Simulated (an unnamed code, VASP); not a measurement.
# Cross-check of ZrTiTeSeS2 (1T-ZrS2 under 1T-TiSeTe, AC) between VASP and the unnamed code, part 2 of 2

One calculation is typed for both programs; each brings its own data sets. How far apart do they land? Of the first pair: The structure shown is the start of the unnamed-code relaxation below; VASP solves that cell, so the two are compared at the walk's first step.

VASP 6.6.1 and the unnamed code.

So far: Starting point; the unnamed code: relaxation, PBE with D3(BJ).

## 3. VASP: single point, PBE with D3(BJ), start cell, pair 1

Level of this step: PBE with D3(BJ), no spin polarisation; plane waves and PAW (S, Zr_sv, Te, Ti_sv, Se) (VASP).

The same cell, functional, mesh and smearing now go to VASP, with its own data sets.

Lines of VASP's logs that name or quote its potential files are left out.

INCAR reads:

```
SYSTEM = ZrTiTeSeS2
PREC = Accurate
ENCUT = 400
EDIFF = 1E-06
NELM = 120
ISMEAR = -1
SIGMA = 0.05
LREAL = .FALSE.
ALGO = Normal
GGA = PE
IVDW = 12
NBANDS = 30
LASPH = .TRUE.
LORBIT = 11
LWAVE = .FALSE.
LCHARG = .FALSE.
ISIF = 2
LDIPOL = .TRUE.
IDIPOL = 3
DIPOL = 0.5 0.5 0.498
LVHAR = .TRUE.
GGA_COMPAT = .FALSE.
NELMDL = -8
KPAR = 2
```

POSCAR reads:

```
ZrTiTeSeS2
1.0
    3.6625000000      0.0000000000      0.0000000000
   -1.8312500000      3.1718180000      0.0000000000
    0.0000000000      0.0000000000     50.6348140000
S Zr Te Ti Se
2 1 1 1 1
Direct
    0.6666666667      0.3333333333      0.4028848610
    0.3333333333      0.6666666667      0.4651109018
    0.0000000000      0.0000000000      0.4339978814
    0.3333333333      0.6666666667      0.5273210641
    0.6666666667      0.3333333333      0.5649843209
    0.0000000000      0.0000000000      0.5971151390
```

KPOINTS reads:

```
Automatic mesh
0
Gamma
12 12 1
0 0 0
```

PAW data sets: S, Zr_sv, Te, Ti_sv and Se (PBE family, release 64).

Launch:

```bash
> mpirun -np 2 vasp_std
```

Numbers of over 12 decimals in the logs are rounded to 6 here.

Log:

```text
[banner, memory and clock lines left out]
running    2 mpi-ranks, on    1 nodes
 distrk:  each k-point on    1 cores,    2 groups
 distr:  one band on    1 cores,    1 groups

 POSCAR found type information on POSCAR S ZrTeTiSe
 POSCAR found :  5 types and       6 ions
 LDA part: xc-table for (Slater+PW92), standard interpolation
|                                                                             |
|           W    W    AA    RRRRR   N    N  II  N    N   GGGG   !!!           |
|           W    W   A  A   R    R  NN   N  II  NN   N  G    G  !!!           |
|           W    W  A    A  R    R  N N  N  II  N N  N  G       !!!           |
|           W WW W  AAAAAA  RRRRR   N  N N  II  N  N N  G  GGG   !            |
|           WW  WW  A    A  R   R   N   NN  II  N   NN  G    G                |
|           W    W  A    A  R    R  N    N  II  N    N   GGGG   !!!           |
|                                                                             |
|     One of the lattice vectors is very long (>50 A), but AMIN is rather     |
|     large. This can spoil convergence since charge sloshing might occur     |
|     along the long lattice vector. If problems with convergence are         |
|     observed, try to decrease AMIN to a smaller value (e.g. 0.01).          |
|     Note: This warning only applies if the self-consistency cycle is        |
|     used.                                                                   |
|                                                                             |

 POSCAR, INCAR and KPOINTS ok, starting setup
 FFT: planning ... GRIDC
 FFT: planning ... GRID_SOFT
 FFT: planning ... GRID
 WAVECAR not read
 entering main loop
       N       E                     dE             d eps       ncg     rms          rms(c)
DAV:   1     0.423305839070E+03    0.42331E+03   -0.17392E+04  1348   0.988E+02
DAV:   2     0.180566760802E+02   -0.40525E+03   -0.39616E+03  1594   0.281E+02
DAV:   3    -0.382314833892E+02   -0.56288E+02   -0.55777E+02  1622   0.103E+02
DAV:   4    -0.431046245460E+02   -0.48731E+01   -0.48596E+01  1822   0.280E+01
DAV:   5    -0.434483453025E+02   -0.34372E+00   -0.34364E+00  1670   0.544E+00
DAV:   6    -0.434535094271E+02   -0.51641E-02   -0.51634E-02  1740   0.937E-01
DAV:   7    -0.434536525162E+02   -0.14309E-03   -0.14308E-03  1764   0.139E-01
DAV:   8    -0.434536573587E+02   -0.48425E-05   -0.48425E-05  1780   0.239E-02    0.186E+01
DAV:   9    -0.420098265894E+02    0.14438E+01   -0.46703E+01  1484   0.356E+01    0.216E+01
DAV:  10    -0.451435847726E+02   -0.31338E+01   -0.10306E+02  1734   0.577E+01    0.153E+01
DAV:  11    -0.495475977380E+02   -0.44040E+01   -0.17879E+02  1962   0.338E+01    0.187E+01
DAV:  12    -0.420704935515E+02    0.74771E+01   -0.50195E+01  1452   0.231E+01    0.105E+01
DAV:  13    -0.393153015159E+02    0.27552E+01   -0.47850E+00  1554   0.126E+01    0.595E+00
DAV:  14    -0.385051179146E+02    0.81018E+00   -0.17011E+00  1704   0.634E+00    0.377E+00
[...]
DAV:  30    -0.381879464186E+02   -0.11765E-03   -0.18894E-04  1372   0.681E-02    0.200E-01
DAV:  31    -0.381880919093E+02   -0.14549E-03   -0.13975E-04  1476   0.515E-02    0.246E-01
DAV:  32    -0.381881151061E+02   -0.23197E-04   -0.16434E-05  1212   0.186E-02    0.248E-01
DAV:  33    -0.381881380762E+02   -0.22970E-04   -0.28733E-06  1100   0.951E-03    0.250E-01
DAV:  34    -0.381881176004E+02    0.20476E-04   -0.28413E-05  1668   0.311E-02    0.235E-01
DAV:  35    -0.381881533017E+02   -0.35701E-04   -0.71098E-05  1724   0.435E-02    0.223E-01
DAV:  36    -0.381881585896E+02   -0.52879E-05   -0.14826E-05  1168   0.148E-02    0.231E-01
DAV:  37    -0.381881592349E+02   -0.64530E-06   -0.42674E-07   804   0.345E-03
   1 F= -.40141126E+02 E0= -.40134325E+02  d E =-.136021E-01
```

Hardware: 2 MPI ranks of Intel Xeon Platinum 8581C at 2.30GHz (Emerald Rapids), shared host.

From OUTCAR (step 3):

```text
ion  position               nearest neighbor table
   1  0.667  0.333  0.403-   3 2.64   3 2.64   3 2.64
   2  0.333  0.667  0.465-   3 2.64   3 2.64   3 2.64   4 3.15
   3  0.000  0.000  0.434-   2 2.64   1 2.64   2 2.64   1 2.64   2 2.64   1 2.64
   4  0.333  0.667  0.527-   5 2.85   5 2.85   5 2.85   2 3.15
   5  0.667  0.333  0.565-   6 2.67   6 2.67   6 2.67   4 2.85   4 2.85   4 2.85
   6  0.000  0.000  0.597-   5 2.67   5 2.67   5 2.67

  LATTYP: Found a hexagonal cell.
 ALAT       =     3.6625000000
 C/A-ratio  =    13.8252051877

 Subroutine GETGRP returns: Found  6 space group operations
 (whereof  6 operations were pure point group operations)

The static configuration has the point symmetry C_3v.

 Found     19 irreducible k-points:

   k-points           NKPTS =     19   k-points in BZ     NKDIM =     19   number of bands    NBANDS=     30

   dimension x,y,z NGX =    24 NGY =   24 NGZ =  336
   dimension x,y,z NGXF=    48 NGYF=   48 NGZF=  672

   ENCUT  =  400.0 eV  29.40 Ry    5.42 a.u.   5.97  5.97 82.57*2*pi/ulx,y,z

   NELECT =      48.0000    total number of electrons

 k-points in reciprocal lattice and weights: Automatic mesh
   0.00000000  0.00000000  0.00000000       0.007
   0.08333333  0.00000000  0.00000000       0.042
   0.16666667  0.00000000  0.00000000       0.042
   0.25000000  0.00000000  0.00000000       0.042
   0.33333333  0.00000000  0.00000000       0.042
   0.41666667  0.00000000  0.00000000       0.042
   0.50000000  0.00000000  0.00000000       0.021
   0.08333333  0.08333333  0.00000000       0.042
   0.16666667  0.08333333  0.00000000       0.083
[...]
0.33333333  0.25000000  0.00000000       0.083
   0.33333333  0.33333333  0.00000000       0.014

 dipolmoment           0.000000      0.000000     -0.021344 electrons x Angstroem

 average (electrostatic) potential at core
       1 -94.0175       2 -94.1635       3 -87.7240       4 -96.9769       5 -84.6303
       6 -60.7487

 E-fermi :  -2.8306

 k-point     1 :       0.0000    0.0000    0.0000
  band No.  band energies     occupation
    ...
     18      -4.3609      2.00000
     19      -4.3608      2.00000
     20      -3.7791      2.00000
     21      -3.6580      2.00000
     22      -3.6580      2.00000
     23      -2.3313      0.00009
     24      -2.3313      0.00009
     25      -2.2630      0.00002
     26      -1.9555      0.00000
     27      -1.9555      0.00000
    ...

 k-point     2 :       0.0833    0.0000    0.0000
  band No.  band energies     occupation
    ...
     19      -4.3565      2.00000
     20      -4.1121      2.00000
     21      -3.8345      2.00000
     22      -3.6231      2.00000
     23      -2.8613      1.29710
     24      -2.5817      0.01369
     25      -2.3157      0.00007
     26      -1.9344      0.00000
     27      -1.7584      0.00000
     28      -1.7551      0.00000
    ...

 k-point     3 :       0.1667    0.0000    0.0000
  band No.  band energies     occupation
    ...
     20      -4.3623      2.00000
     21      -4.1596      2.00000
     22      -3.9946      2.00000
     23      -3.4671      1.99999
     24      -2.9381      1.79111
     25      -2.4151      0.00049
     26      -2.0858      0.00000
     27      -1.6455      0.00000
     28      -1.5119      0.00000
     29      -1.3182      0.00000
    ...

 Edisp (eV)   -1.95297

  Total      -5.23898    -5.23898    -6.66674    -0.00000     0.00000     0.00000
  in kB     -14.26993   -14.26993   -18.15888    -0.00000     0.00000     0.00000
  external pressure =      -15.57 kB  Pullay stress =        0.00 kB

  energy-cutoff  :      400.00
  volume of cell :      588.21
      direct lattice vectors                 reciprocal lattice vectors
     3.662500000  0.000000000  0.000000000     0.273037543  0.157638301  0.000000000
    -1.831250000  3.171818000  0.000000000     0.000000000  0.315276602  0.000000000
     0.000000000  0.000000000 50.634814000     0.000000000  0.000000000  0.019749258

 POSITION                                       TOTAL-FORCE (eV/Angst)
 -----------------------------------------------------------------------------------
      1.83125      1.05727     20.40000        -0.000000      0.000000      1.292370
     -0.00000      2.11455     23.55080        -0.000000     -0.000000     -1.539996
      0.00000      0.00000     21.97540         0.000000      0.000000     -0.136708
     -0.00000      2.11455     26.70080        -0.000000     -0.000000      1.162795
      1.83125      1.05727     28.60788        -0.000000      0.000000      0.773571
      0.00000      0.00000     30.23481         0.000000     -0.000000     -1.552032
 -----------------------------------------------------------------------------------
    total drift:                               -0.000002      0.000001     -0.010988

  FREE ENERGIE OF THE ION-ELECTRON SYSTEM (eV)
  ---------------------------------------------------
  free  energy   TOTEN  =       -40.1411264354 eV

  energy  without entropy=      -40.1275242958  energy(sigma->0) =      -40.13432537

 vacuum level on the upper side and lower side of the slab         2.529         2.861

 total charge
# of ion       s       p       d       tot
------------------------------------------
    1        1.349   2.366   0.000   3.716
    2        1.350   2.373   0.000   3.723
    3        2.162   6.008   1.383   9.553
    4        1.399   1.946   0.037   3.383
    5        2.159   6.109   1.782  10.050
    6        1.473   2.300   0.024   3.797
--------------------------------------------------
tot          9.892  21.102   3.227  34.221

[... 3 further parts left out ...]
```

## 4. Side by side

Known differences besides the potentials themselves: the unnamed code cuts the interaction across the vacuum, VASP repeats the sheet with a dipole correction (LDIPOL); the data sets hold 68 valence electrons in the unnamed code (on its default PAW (the set named soft_2) files) and 48 in VASP; the cutoff is 420 eV in the unnamed code and 400 eV in VASP. Total energies have different zeros and are not compared.

Forces (eV/Å; atoms numbered as in POSCAR):

| atom | unnamed code x, y, z | VASP x, y, z |
| --- | --- | --- |
| S1 | 0.000, 0.000, 1.301 | 0.000, 0.000, 1.292 |
| S2 | 0.000, 0.000, -1.549 | 0.000, 0.000, -1.540 |
| Zr3 | 0.000, 0.000, -0.128 | 0.000, 0.000, -0.137 |
| Te4 | 0.000, 0.000, 1.174 | 0.000, 0.000, 1.163 |
| Ti5 | 0.000, 0.000, 0.772 | 0.000, 0.000, 0.774 |
| Se6 | 0.000, 0.000, -1.569 | 0.000, 0.000, -1.552 |

The forces differ by 5.9 meV/Å r.m.s., which is 0.9 % of the r.m.s. force of 0.684 eV/Å (both taken over all components). VASP's last cycles still show a density residual of 2e-02, so its state may not be settled. Where the cell holds vacuum, a pressure given here is an average over it and none of the material.

## 5. The unnamed code: relaxation, PBE with D3(BJ)

This run makes the geometry at which the two programs are then compared.

The structure compared here is the end of the unnamed-code relaxation.

This is the run of step 2 again, met here at its other cell.

## 6. VASP: single point, PBE with D3(BJ), relaxed cell, pair 2

The same cell, functional, mesh and smearing now go to VASP, with its own data sets.

INCAR is that of step 3.

POSCAR reads:

```
ZrTiTeSeS2
1.0
    3.6144691373      0.0000000000      0.0000000000
   -1.8072345687      3.1302220941      0.0000000000
    0.0000000000      0.0000000000     50.6348138019
S Zr Te Ti Se
2 1 1 1 1
Direct
    0.6666666667      0.3333333333      0.4024308231
    0.3333333333      0.6666666667      0.4606774248
    0.0000000000      0.0000000000      0.4315184572
    0.3333333333      0.6666666667      0.5317989401
    0.6666666667      0.3333333333      0.5683952324
    0.0000000000      0.0000000000      0.5965933146
```

KPOINTS is that of step 3.

Launch:

```bash
> mpirun -np 2 vasp_std
```

Log:

```text
[banner, memory and clock lines left out]
running    2 mpi-ranks, on    1 nodes
[...]
LDA part: xc-table for (Slater+PW92), standard interpolation
 [... a notice as in an earlier step ...]

 POSCAR, INCAR and KPOINTS ok, starting setup
[...]
entering main loop
       N       E                     dE             d eps       ncg     rms          rms(c)
DAV:   1     0.432257902115E+03    0.43226E+03   -0.17612E+04  1332   0.998E+02
DAV:   2     0.179677337668E+02   -0.41429E+03   -0.40489E+03  1606   0.286E+02
DAV:   3    -0.385614912506E+02   -0.56529E+02   -0.56036E+02  1668   0.104E+02
DAV:   4    -0.429144418414E+02   -0.43530E+01   -0.43357E+01  1774   0.274E+01
[...]
DAV:  42    -0.386099989841E+02   -0.14448E-04   -0.10336E-05  1246   0.167E-02    0.184E-02
DAV:  43    -0.386100157375E+02   -0.16753E-04   -0.25543E-06  1204   0.934E-03    0.155E-02
DAV:  44    -0.386100147590E+02    0.97848E-06   -0.16251E-06   846   0.749E-03
   1 F= -.40595558E+02 E0= -.40589909E+02  d E =-.112971E-01
```

Hardware: 2 MPI ranks of Intel Xeon Platinum 8581C at 2.30GHz (Emerald Rapids), shared host.

OUTCAR, selected parts (step 6):

```text
 Edisp (eV)   -1.98554

  Total      -0.04795    -0.04795    -0.03020     0.00000     0.00000     0.00000
  in kB      -0.13409    -0.13409    -0.08445     0.00000     0.00000     0.00000
  external pressure =       -0.12 kB  Pullay stress =        0.00 kB

 POSITION                                       TOTAL-FORCE (eV/Angst)
 -----------------------------------------------------------------------------------
      1.80723      1.04341     20.37701         0.000000      0.000000     -0.011454
     -0.00000      2.08681     23.32632        -0.000000      0.000000      0.011878
      0.00000      0.00000     21.84986         0.000000      0.000000      0.000055
     -0.00000      2.08681     26.92754         0.000000     -0.000000     -0.011155
      1.80723      1.04341     28.78059        -0.000000      0.000000     -0.015561
      0.00000      0.00000     30.20839        -0.000000     -0.000000      0.026236
 -----------------------------------------------------------------------------------
    total drift:                               -0.000000      0.000000     -0.000052

  FREE ENERGIE OF THE ION-ELECTRON SYSTEM (eV)
  ---------------------------------------------------
  free  energy   TOTEN  =       -40.5955576885 eV

  energy  without entropy=      -40.5842606066  energy(sigma->0) =      -40.58990915

[... 1 part as in an earlier step ...]

[... 2 further parts left out ...]
[key lines of the parts left out:]
E-fermi :  -2.5412
```

## 7. Comparison

What differs besides the data sets and the points named for the pairs above, as far as they apply: the data sets hold 68 valence electrons in the unnamed code (on its default PAW (the set named soft_2) files) and 48 in VASP. Total energies have different zeros and are not compared.

The largest component of a force difference here is 23 meV/Å. Where the cell holds vacuum, a pressure given here is an average over it and none of the material.

## 8. Results

* r.m.s. force difference (single point, PBE with D3(BJ), start cell, pair 1): 0.86 % of the r.m.s. force
* r.m.s. force difference (single point, PBE with D3(BJ), relaxed cell, pair 2): 7.3 meV/Å

In words: The r.m.s. force difference is 7.3 meV/Å (single point, PBE with D3(BJ), relaxed cell, pair 2), within the 12 meV/Å picked in this series as the mark of a large difference. The data sets hold unlike numbers of valence electrons (68 in the unnamed code and 48 in VASP), so part of the differences may come from the potentials. How closely two codes agree says nothing of how well the functional describes the real material.

[Lines on the potential files, build, host, timing and source positions are cut from VASP's logs without a mark.]

[Logs are printed without paths, hosts, clocks, repeated set-up lines and the standing remarks that a program may print on its own settings, such as how far it seeks lower states.]

[Hosts, paths, dates, database ids (printed as entryN), source tags and the programs' standing remarks are cut or masked in the printed files.]

[VASP runs that did not converge can be left out without a line of their own.]
